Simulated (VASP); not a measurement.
Level of theory: PBEsol GGA, VASP's PBE PAW potentials (set 64) (plane waves; VASP 6.6.1).

The input files of a VASP run:

File KPOINTS:
```
Automatic mesh
0
Gamma
4 4 4
0 0 0
```

**INCAR**
```
! general
SYSTEM  = SnS
PREC    = Accurate
ENCUT   = 210
LREAL   = .FALSE.
LASPH   = .TRUE.

! electronic loop
EDIFF   = 1E-03
NELM    = 100
ALGO    = Normal
LMAXMIX = 4

! smearing
ISMEAR  = -1
SIGMA   = 0.05

! functional
GGA     = PS

! ions
IBRION  = 2
NSW     = 50
ISIF    = 3
EDIFFG  = -0.01

! output
LWAVE   = .FALSE.
LCHARG  = .FALSE.
```

File POSCAR:
```
SnS
1
   11.5708750000     0.0000000000     0.0000000000
    0.0000000000     4.0189830000     0.0000000000
    0.0000000000     0.0000000000     4.6039750000
Sn S
4 4
Direct
  0.6216300000   0.2500000000   0.3695400000
  0.3783700000   0.7500000000   0.6304600000
  0.8783700000   0.7500000000   0.8695400000
  0.1216300000   0.2500000000   0.1304600000
  0.3475000000   0.2500000000   0.0106000000
  0.6525000000   0.7500000000   0.9894000000
  0.1525000000   0.7500000000   0.5106000000
  0.8475000000   0.2500000000   0.4894000000
```

POTCAR, in this order: Sn_d S (PBE.64 set). Program: vasp_std.

The resulting files:

OUTCAR:
```
 ion  position               nearest neighbor table
   1  0.622  0.250  0.370-   8 2.67   6 2.69   6 2.69   2 3.66   2 3.66
   2  0.378  0.750  0.630-   7 2.67   5 2.69   5 2.69   1 3.66   1 3.66
   3  0.878  0.750  0.870-   6 2.67   8 2.69   8 2.69   4 3.66   4 3.66
   4  0.122  0.250  0.130-   5 2.67   7 2.69   7 2.69   3 3.66   3 3.66
   5  0.347  0.250  0.011-   4 2.67   2 2.69   2 2.69
   6  0.653  0.750  0.989-   3 2.67   1 2.69   1 2.69
   7  0.153  0.750  0.511-   2 2.67   4 2.69   4 2.69
   8  0.847  0.250  0.489-   1 2.67   3 2.69   3 2.69
  LATTYP: Found a simple orthorhombic cell.
 ALAT       =     4.0189830000
 B/A-ratio  =     1.1455572218
 C/A-ratio  =     2.8790554725
 Subroutine PRICEL returns:
 Original cell was already a primitive cell.
 Subroutine GETGRP returns: Found  8 space group operations
The static configuration has the point symmetry S_2 .
 The point group associated with its full space group is D_2h.
The dynamic configuration has the point symmetry S_2 .
 Subroutine INISYM returns: Found  8 space group operations
 Subroutine IBZKPT returns following result:
 Found     27 irreducible k-points:

 Following reciprocal coordinates:
            Coordinates               Weight
...
```

### OSZICAR
```
...
  29 F= -.39043074E+02 E0= -.39042923E+02  d E =-.133163E-02
       N       E                     dE             d eps       ncg     rms          rms(c)
DAV:   1    -0.390434233546E+02   -0.35576E-03   -0.20989E-02  3120   0.684E-01    0.812E-02
DAV:   2    -0.390433776898E+02    0.45665E-04   -0.76104E-04  1296   0.224E-01
  30 F= -.39043378E+02 E0= -.39043231E+02  d E =-.303806E-03
       N       E                     dE             d eps       ncg     rms          rms(c)
DAV:   1    -0.390446406394E+02   -0.12173E-02   -0.18915E-01  3224   0.205E+00    0.244E-01
DAV:   2    -0.390443225698E+02    0.31807E-03   -0.83977E-03  2824   0.653E-01
  31 F= -.39044323E+02 E0= -.39044191E+02  d E =-.124869E-02
       N       E                     dE             d eps       ncg     rms          rms(c)
DAV:   1    -0.390475589476E+02   -0.29183E-02   -0.75093E-01  3168   0.405E+00    0.510E-01
DAV:   2    -0.390457740550E+02    0.17849E-02   -0.35882E-02  3496   0.136E+00    0.266E-01
DAV:   3    -0.390441746994E+02    0.15994E-02   -0.21129E-03  1672   0.398E-01    0.150E-01
DAV:   4    -0.390437084021E+02    0.46630E-03   -0.16043E-03  1528   0.281E-01
  32 F= -.39043708E+02 E0= -.39043611E+02  d E =-.634519E-03
       N       E                     dE             d eps       ncg     rms          rms(c)
DAV:   1    -0.390442149312E+02   -0.40232E-04   -0.76530E-02  3152   0.131E+00    0.154E-01
DAV:   2    -0.390441199506E+02    0.94981E-04   -0.33187E-03  1896   0.439E-01
  33 F= -.39044120E+02 E0= -.39044015E+02  d E =-.104607E-02
       N       E                     dE             d eps       ncg     rms          rms(c)
DAV:   1    -0.390446073428E+02   -0.39241E-03   -0.89216E-02  3312   0.140E+00    0.173E-01
DAV:   2    -0.390442778229E+02    0.32952E-03   -0.34509E-03  2032   0.433E-01
  34 F= -.39044278E+02 E0= -.39044164E+02  d E =-.120394E-02
       N       E                     dE             d eps       ncg     rms          rms(c)
DAV:   1    -0.390442861248E+02    0.32122E-03   -0.22495E-02  3216   0.688E-01    0.103E-01
DAV:   2    -0.390440855737E+02    0.20055E-03   -0.71160E-04  1344   0.213E-01
  35 F= -.39044086E+02 E0= -.39043965E+02  d E =-.101169E-02
       N       E                     dE             d eps       ncg     rms          rms(c)
DAV:   1    -0.390439961707E+02    0.28995E-03   -0.54045E-03  2096   0.346E-01    0.558E-02
DAV:   2    -0.390439689135E+02    0.27257E-04   -0.33779E-04  1304   0.130E-01
  36 F= -.39043969E+02 E0= -.39043845E+02  d E =-.895030E-03
       N       E                     dE             d eps       ncg     rms          rms(c)
DAV:   1    -0.390439521423E+02    0.44028E-04   -0.10354E-03  1296   0.189E-01    0.361E-02
DAV:   2    -0.390439671995E+02   -0.15057E-04   -0.31863E-04  1296   0.149E-01
  37 F= -.39043967E+02 E0= -.39043844E+02  d E =-.893316E-03
       N       E                     dE             d eps       ncg     rms          rms(c)
DAV:   1    -0.390439608282E+02   -0.86858E-05   -0.19193E-04  1296   0.680E-02    0.178E-02
DAV:   2    -0.390439626201E+02   -0.17919E-05   -0.31164E-05  1296   0.400E-02
  38 F= -.39043963E+02 E0= -.39043839E+02  d E =-.888737E-03
       N       E                     dE             d eps       ncg     rms          rms(c)
DAV:   1    -0.390449784701E+02   -0.10176E-02   -0.40379E-02  3376   0.107E+00    0.161E-01
DAV:   2    -0.390445692171E+02    0.40925E-03   -0.17827E-03  1496   0.401E-01
  39 F= -.39044569E+02 E0= -.39044438E+02  d E =-.606597E-03
       N       E                     dE             d eps       ncg     rms          rms(c)
DAV:   1    -0.390503747030E+02   -0.53962E-02   -0.36124E-01  3376   0.319E+00    0.487E-01
DAV:   2    -0.390465171040E+02    0.38576E-02   -0.18657E-02  3168   0.109E+00    0.250E-01
DAV:   3    -0.390446433662E+02    0.18737E-02   -0.21882E-03  1632   0.397E-01    0.127E-01
DAV:   4    -0.390442417298E+02    0.40164E-03   -0.17382E-03  1512   0.262E-01
  40 F= -.39044242E+02 E0= -.39044068E+02  d E =-.279110E-03
       N       E                     dE             d eps       ncg     rms          rms(c)
DAV:   1    -0.390447556363E+02   -0.11227E-03   -0.20659E-02  3320   0.761E-01    0.111E-01
DAV:   2    -0.390445650867E+02    0.19055E-03   -0.98486E-04  1296   0.297E-01
  41 F= -.39044565E+02 E0= -.39044399E+02  d E =-.602467E-03
       N       E                     dE             d eps       ncg     rms          rms(c)
DAV:   1    -0.390456191302E+02   -0.86349E-03   -0.52182E-02  3536   0.120E+00    0.189E-01
DAV:   2    -0.390448892401E+02    0.72989E-03   -0.20106E-03  1560   0.445E-01
  42 F= -.39044889E+02 E0= -.39044736E+02  d E =-.926620E-03
       N       E                     dE             d eps       ncg     rms          rms(c)
DAV:   1    -0.390449354282E+02    0.68370E-03   -0.11777E-02  3328   0.559E-01    0.108E-01
DAV:   2    -0.390446323865E+02    0.30304E-03   -0.41605E-04  1344   0.185E-01
  43 F= -.39044632E+02 E0= -.39044488E+02  d E =-.669766E-03
       N       E                     dE             d eps       ncg     rms          rms(c)
DAV:   1    -0.390444941864E+02    0.44124E-03   -0.20851E-03  1376   0.269E-01    0.645E-02
DAV:   2    -0.390444600573E+02    0.34129E-04   -0.63013E-04  1320   0.195E-01
  44 F= -.39044460E+02 E0= -.39044321E+02  d E =-.497437E-03
       N       E                     dE             d eps       ncg     rms          rms(c)
DAV:   1    -0.390444753872E+02    0.18799E-04   -0.49195E-04  1296   0.123E-01    0.236E-02
DAV:   2    -0.390444817849E+02   -0.63976E-05   -0.95851E-05  1296   0.801E-02
  45 F= -.39044482E+02 E0= -.39044343E+02  d E =-.519165E-03
       N       E                     dE             d eps       ncg     rms          rms(c)
DAV:   1    -0.390444930608E+02   -0.17674E-04   -0.16607E-04  1296   0.831E-02    0.151E-02
DAV:   2    -0.390444949851E+02   -0.19243E-05   -0.56507E-05  1296   0.660E-02
  46 F= -.39044495E+02 E0= -.39044355E+02  d E =-.532365E-03
       N       E                     dE             d eps       ncg     rms          rms(c)
DAV:   1    -0.390445026766E+02   -0.96158E-05   -0.12388E-04  1296   0.714E-02    0.112E-02
DAV:   2    -0.390445040804E+02   -0.14038E-05   -0.45275E-05  1296   0.588E-02
  47 F= -.39044504E+02 E0= -.39044364E+02  d E =-.541460E-03
       N       E                     dE             d eps       ncg     rms          rms(c)
DAV:   1    -0.390450580812E+02   -0.55540E-03   -0.14651E-02  2720   0.102E+00    0.136E-01
DAV:   2    -0.390446522094E+02    0.40587E-03   -0.99191E-04  1296   0.292E-01
  48 F= -.39044652E+02 E0= -.39044505E+02  d E =-.148129E-03
       N       E                     dE             d eps       ncg     rms          rms(c)
DAV:   1    -0.390488498219E+02   -0.37917E-02   -0.12362E-01  3352   0.301E+00    0.412E-01
DAV:   2    -0.390452466203E+02    0.36032E-02   -0.99799E-03  2536   0.871E-01    0.180E-01
DAV:   3    -0.390443176378E+02    0.92898E-03   -0.36237E-03  1984   0.472E-01
  49 F= -.39044318E+02 E0= -.39044153E+02  d E =0.186443E-03
       N       E                     dE             d eps       ncg     rms          rms(c)
DAV:   1    -0.390455345689E+02   -0.28795E-03   -0.33039E-02  3264   0.150E+00    0.224E-01
DAV:   2    -0.390446931701E+02    0.84140E-03   -0.23323E-03  1416   0.447E-01
  50 F= -.39044693E+02 E0= -.39044537E+02  d E =-.189090E-03
```

### OUTCAR
```
------------------------ aborting loop because EDIFF is reached ----------------------------------------
  FORCE on cell =-STRESS in cart. coord.  units (eV):
  Direction    XX          YY          ZZ          XY          YZ          ZX
  --------------------------------------------------------------------------------------
  Total        0.7287972      1.0488214      1.0416083      0.0000000      0.0000000      0.0000000
  in kB        6.5155355      9.3765912      9.3121047      0.0000000      0.0000000      0.0000000
  external PRESSURE =       8.4014105 kB  Pullay stress =       0.0000000 kB
  volume of cell :      179.21
      direct lattice vectors                 reciprocal lattice vectors
    10.930342145  0.000000000  0.000000000     0.091488444  0.000000000  0.000000000
     0.000000000  3.892497490 -0.000000000     0.000000000  0.256904469  0.000000000
     0.000000000 -0.000000000  4.212161935     0.000000000  0.000000000  0.237407777
  FREE ENERGIE OF THE ION-ELECTRON SYSTEM (eV)
  ---------------------------------------------------
  free  energy   TOTEN  =       -39.0446931701 eV

  energy  without entropy=      -39.0443805326  energy(sigma->0) =      -39.04453685
```
(Selected blocks of OUTCAR.)

File CONTCAR:
```
SnS
   1.00000000000000
    10.9303421452382814    0.0000000000000000    0.0000000000000000
     0.0000000000000000    3.8924974904231333   -0.0000000000000000
     0.0000000000000000   -0.0000000000000000    4.2121619348022206
  Sn              S
     4     4
Direct
     0.6166045128298105    0.2500000000000000    0.3880314137114996
     0.3833954871701892    0.7500000000000000    0.6119685862885003
     0.8833954871701895    0.7500000000000000    0.8880314137114997
     0.1166045128298105    0.2500000000000000    0.1119685862885003
     0.3553282430112928    0.2500000000000000    0.0314786017329953
     0.6446717569887072    0.7500000000000000    0.9685213982670045
     0.1446717569887072    0.7500000000000000    0.5314786017329955
     0.8553282430112928    0.2500000000000000    0.4685213982670047
```

### stdout
```
...
  44 F= -.39044460E+02 E0= -.39044321E+02  d E =-.497437E-03
 ZBRENT: interpolating
 bond charge predicted
       N       E                     dE             d eps       ncg     rms          rms(c)
DAV:   1    -0.390444753872E+02    0.18799E-04   -0.49195E-04  1296   0.123E-01    0.236E-02
DAV:   2    -0.390444817849E+02   -0.63976E-05   -0.95851E-05  1296   0.801E-02
  45 F= -.39044482E+02 E0= -.39044343E+02  d E =-.519165E-03
 ZBRENT: interpolating
 bond charge predicted
       N       E                     dE             d eps       ncg     rms          rms(c)
DAV:   1    -0.390444930608E+02   -0.17674E-04   -0.16607E-04  1296   0.831E-02    0.151E-02
DAV:   2    -0.390444949851E+02   -0.19243E-05   -0.56507E-05  1296   0.660E-02
  46 F= -.39044495E+02 E0= -.39044355E+02  d E =-.532365E-03
 ZBRENT: bisectioning
 bond charge predicted
       N       E                     dE             d eps       ncg     rms          rms(c)
DAV:   1    -0.390445026766E+02   -0.96158E-05   -0.12388E-04  1296   0.714E-02    0.112E-02
DAV:   2    -0.390445040804E+02   -0.14038E-05   -0.45275E-05  1296   0.588E-02
  47 F= -.39044504E+02 E0= -.39044364E+02  d E =-.541460E-03
 ZBRENT: accuracy reached
 bond charge predicted
       N       E                     dE             d eps       ncg     rms          rms(c)
DAV:   1    -0.390450580812E+02   -0.55540E-03   -0.14651E-02  2720   0.102E+00    0.136E-01
DAV:   2    -0.390446522094E+02    0.40587E-03   -0.99191E-04  1296   0.292E-01
  48 F= -.39044652E+02 E0= -.39044505E+02  d E =-.148129E-03
 ZBRENT: can't locate minimum, use default step
 trial-energy change:   -0.000148  1 .order   -0.000274   -0.000127   -0.000422
 bond charge predicted
       N       E                     dE             d eps       ncg     rms          rms(c)
DAV:   1    -0.390488498219E+02   -0.37917E-02   -0.12362E-01  3352   0.301E+00    0.412E-01
DAV:   2    -0.390452466203E+02    0.36032E-02   -0.99799E-03  2536   0.871E-01    0.180E-01
DAV:   3    -0.390443176378E+02    0.92898E-03   -0.36237E-03  1984   0.472E-01
  49 F= -.39044318E+02 E0= -.39044153E+02  d E =0.186443E-03
 ZBRENT: interpolating
 bond charge predicted
       N       E                     dE             d eps       ncg     rms          rms(c)
DAV:   1    -0.390455345689E+02   -0.28795E-03   -0.33039E-02  3264   0.150E+00    0.224E-01
DAV:   2    -0.390446931701E+02    0.84140E-03   -0.23323E-03  1416   0.447E-01
  50 F= -.39044693E+02 E0= -.39044537E+02  d E =-.189090E-03
 ZBRENT: interpolating
```

Convergence was not reached.

The run did not end as a converged relaxation. At this cut-off the stress carries a Pulay error, which pulls relaxed volumes low.  Energy and stress use the plane-wave basis of the starting cell.

The structure comes from a computed database's SnS entry; how it stands against other phases isn't given here. This run relaxes it. Symmetry was kept, so distortions that lower it aren't found. The run is one of a series of settings (EDIFF = 1E-03, EDIFFG = -0.01, ENCUT = 210, GGA = PS, IBRION = 2, ISIF = 3, NSW = 50, KPOINTS 4×4×4 Γ-centred mesh, POTCAR Sn_d S (PBE.64 set) against the base run), some of them coarse on purpose.
